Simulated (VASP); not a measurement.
# Li3Mg (Pm-3m) in VASP: a series of runs, part 2 of 2

VASP 6.6.1.

## Step 3: Single point, PBEsol

This run uses another cell than the first one, of 28.36 Å³/atom, 1.533 times its volume.

INCAR reads:

```
SYSTEM = Li3Mg
ALGO = Normal
EDIFF = 1E-6
ENCUT = 750
GGA = PS
GGA_COMPAT = .False.
ISIF = 2
ISMEAR = -1
LASPH = .True.
LCHARG = .True.
LELF = .True.
LREAL = .False.
LVHAR = .True.
LWAVE = .False.
NBANDS = 14
NELM = 120
PREC = Accurate
SIGMA = 0.05
```

KPOINTS reads:

```
k-points
0
Gamma
  5 5 5
  0 0 0
```

POSCAR reads:

```
Li3Mg
1.0
    4.8406088383      0.0000000000      0.0000000000
    0.0000000000      4.8406088383      0.0000000000
    0.0000000000      0.0000000000      4.8406088383
Mg Li
1 3
Direct
    0.0000000000      0.0000000000      0.0000000000
    0.5000000000      0.0000000000      0.0000000000
    0.0000000000      0.0000000000      0.5000000000
    0.0000000000      0.5000000000      0.0000000000
```

Potentials or basis: VASP PAW PBE potentials, release 64 (Mg, Li_sv).

On the command line:

```bash
cat potpaw_PBE.64/Mg/POTCAR potpaw_PBE.64/Li_sv/POTCAR > POTCAR
mpirun -np 1 vasp_std > vasp.out
```

OUTCAR:

```text
SYSTEM = Li3Mg
   EDIFF = 1E-6
   ENCUT = 750
   GGA = PS
   ISIF = 2
   ISMEAR = -1
   LASPH = .True.
   LREAL = .False.
   NELM = 120
   PREC = Accurate

 ion  position               nearest neighbor table
   1  0.000  0.000  0.000-   2 2.42   3 2.42   4 2.42   3 2.42   4 2.42   2 2.42
   2  0.500  0.000  0.000-   1 2.42   1 2.42
   3  0.000  0.000  0.500-   1 2.42   1 2.42
   4  0.000  0.500  0.000-   1 2.42   1 2.42

  LATTYP: Found a simple cubic cell.
 ALAT       =     4.8406088383

  Lattice vectors:

 A1 = (   4.8406088383,   0.0000000000,   0.0000000000)
 A2 = (   0.0000000000,   4.8406088383,   0.0000000000)
 A3 = (   0.0000000000,   0.0000000000,   4.8406088383)

Analysis of symmetry for initial positions (statically):
=====================================================================
 Subroutine PRICEL returns:
 Original cell was already a primitive cell.

 Routine SETGRP: Setting up the symmetry group for a
 simple cubic supercell.

 Subroutine GETGRP returns: Found 48 space group operations
[... 168 lines left out ...]
      6       0.1283      0.02628
      7       0.1283      0.02628
      8       2.8610      0.00000
      9       3.5974      0.00000
     10       3.5974      0.00000
     11       6.5321      0.00000
     12       6.5321      0.00000
     13       6.5321      0.00000
     14       6.8002      0.00000
[... 139 lines left out ...]
      1     -46.6149      2.00000
      2     -46.6144      2.00000
      3     -46.6144      2.00000
      4      -3.1110      2.00000
      5      -0.3743      1.99355
      6       0.0893      0.05654
      7       0.0893      0.05654
      8       1.2388      0.00000
      9       1.2388      0.00000
     10       1.5647      0.00000
     11       4.1504      0.00000
     12       6.4833      0.00000
     13       6.4833      0.00000
     14       9.1713      0.00000

------------------------ aborting loop because EDIFF is reached ----------------------------------------

  FORCE on cell =-STRESS in cart. coord.  units (eV):
  Direction    XX          YY          ZZ          XY          YZ          ZX
  --------------------------------------------------------------------------------------
  -------------------------------------------------------------------------------------
  Total        3.5680817      3.5680817      3.5680817     -0.0000000      0.0000000     -0.0000000
  in kB       50.4017249     50.4017249     50.4017249     -0.0000000      0.0000000     -0.0000000
  external PRESSURE =      50.4017249 kB  Pullay stress =       0.0000000 kB

 VOLUME and BASIS-vectors are now :
 -----------------------------------------------------------------------------
  energy-cutoff  :      750.00
  volume of cell :      113.42
      direct lattice vectors                 reciprocal lattice vectors
     4.840608838  0.000000000  0.000000000     0.206585583  0.000000000  0.000000000
     0.000000000  4.840608838  0.000000000     0.000000000  0.206585583  0.000000000
     0.000000000  0.000000000  4.840608838     0.000000000  0.000000000  0.206585583

 POSITION                                       TOTAL-FORCE (eV/Angst)
 -----------------------------------------------------------------------------------
      0.00000      0.00000      0.00000         0.000000      0.000000      0.000000
      2.42030      0.00000      0.00000         0.000000      0.000000      0.000000
      0.00000      0.00000      2.42030         0.000000      0.000000      0.000000
      0.00000      2.42030      0.00000         0.000000      0.000000      0.000000
 -----------------------------------------------------------------------------------
    total drift:                                0.000000      0.000000      0.000000

  FREE ENERGIE OF THE ION-ELECTRON SYSTEM (eV)
  ---------------------------------------------------
  free  energy   TOTEN  =        -4.4109658010 eV

  energy  without entropy=       -4.3809779765  energy(sigma->0) =       -4.39597189
```

OSZICAR:

```text
N       E                     dE             d eps       ncg     rms          rms(c)
DAV:   1     0.405068746246E+02    0.40507E+02   -0.57433E+03   280   0.840E+02
DAV:   2     0.624359796511E+01   -0.34263E+02   -0.33196E+02   310   0.182E+02
DAV:   3    -0.403845725986E+01   -0.10282E+02   -0.10038E+02   548   0.406E+01
DAV:   4    -0.442181895950E+01   -0.38336E+00   -0.38209E+00   384   0.151E+01
DAV:   5    -0.444325961216E+01   -0.21441E-01   -0.21433E-01   450   0.258E+00    0.797E-01
DAV:   6    -0.442092905380E+01    0.22331E-01   -0.15090E-02   372   0.565E-01    0.491E-01
DAV:   7    -0.441074524030E+01    0.10184E-01   -0.31858E-02   352   0.664E-01    0.708E-02
DAV:   8    -0.441098470511E+01   -0.23946E-03   -0.38494E-03   430   0.315E-01    0.449E-02
DAV:   9    -0.441096965849E+01    0.15047E-04   -0.58780E-05   412   0.452E-02    0.225E-02
DAV:  10    -0.441096461691E+01    0.50416E-05   -0.14186E-05   486   0.195E-02    0.571E-03
DAV:  11    -0.441096602426E+01   -0.14074E-05   -0.32513E-06   374   0.173E-02    0.296E-03
DAV:  12    -0.441096580100E+01    0.22326E-06   -0.28020E-07   298   0.413E-03
   1 F= -.44109658E+01 E0= -.43959719E+01  d E =-.299878E-01
```

It took 75 s on 1 thread of AMD EPYC 7R13, shared host; peak memory 0.28 GiB.

What came out:

```
Free energy : -4.4110 eV
Pressure    : 5.0 GPa
```

Levels at points of the mesh, in eV from the Fermi level:
```
           k point  band 3  band 4  band 5  band 6  band 7  band 8
(0.00, 0.00, 0.00)  -46.53   -4.10    0.22    0.22    0.22    2.95
```

Caveat: the PAW data sets were made with another functional, which shifts forces and pressure a little.

## Step 4: Single point, PBEsol

This run uses another cell than the first one, of 43.19 Å³/atom, 2.335 times its volume.

INCAR reads:

```
SYSTEM = Li3Mg
PREC = Accurate
ENCUT = 750
EDIFF = 1E-6
ISMEAR = -1
SIGMA = 0.05
LREAL = .False.
LASPH = .True.
NELM = 120
ALGO = Normal
ISIF = 2
LWAVE = .False.
LCHARG = .True.
GGA = PS
LELF = .True.
LVHAR = .True.
NBANDS = 14
GGA_COMPAT = .False.
```

KPOINTS reads:

```
regular mesh
0
Gamma
  5 5 5
  0 0 0
```

POSCAR reads:

```
Li3Mg
1.0
    5.5693533422      0.0000000000      0.0000000000
    0.0000000000      5.5693533422      0.0000000000
    0.0000000000      0.0000000000      5.5693533422
Mg Li
1 3
Direct
    0.0000000000      0.0000000000      0.0000000000
    0.5000000000      0.0000000000      0.0000000000
    0.0000000000      0.0000000000      0.5000000000
    0.0000000000      0.5000000000      0.0000000000
```

On the command line:

```bash
cat potpaw_PBE.64/Mg/POTCAR potpaw_PBE.64/Li_sv/POTCAR > POTCAR
mpirun -np 1 vasp_std > vasp.out
```

Run time: 1.8 min. Hardware: 1 thread of AMD EPYC 7R13, shared host; peak memory 0.32 GiB.

It converged, with:

- Free energy: -5.1149 eV
- Pressure: 0.0 GPa

Levels at points of the mesh, in eV from the Fermi level:
| k point | band 1 | band 2 | band 3 | band 4 | band 5 | band 6 | band 7 | band 8 | band 9 | band 10 |
| --- | --- | --- | --- | --- | --- | --- | --- | --- | --- | --- |
| (0.00, 0.00, 0.00) | -46.90 | -46.90 | -46.90 | -3.46 | 0.30 | 0.30 | 0.30 | 2.11 | 2.68 | 2.68 |

Caveat: the PAW data sets were made with another functional, which shifts forces and pressure a little.

## Step 5: The runs side by side

```csv
cell,gap on the mesh (eV),pressure (GPa)
"a = 4.198 Å, 4 atoms",none,20.0
"a = 4.841 Å, 4 atoms",none,5.0
"a = 5.569 Å, 4 atoms",none,0.0
```

Alike in all rows: task single point; level PBEsol; potentials or basis VASP PAW PBE potentials, release 64 (Mg, Li_sv); no spin polarisation; k mesh 5 × 5 × 5; cutoff (eV) 750; smearing fermi-dirac 0.05 eV.

Caveats: the PAW data sets were made with another functional, which shifts forces and pressure a little.

Total energies depend on the potentials used, so only differences within one code and one set of settings carry meaning.
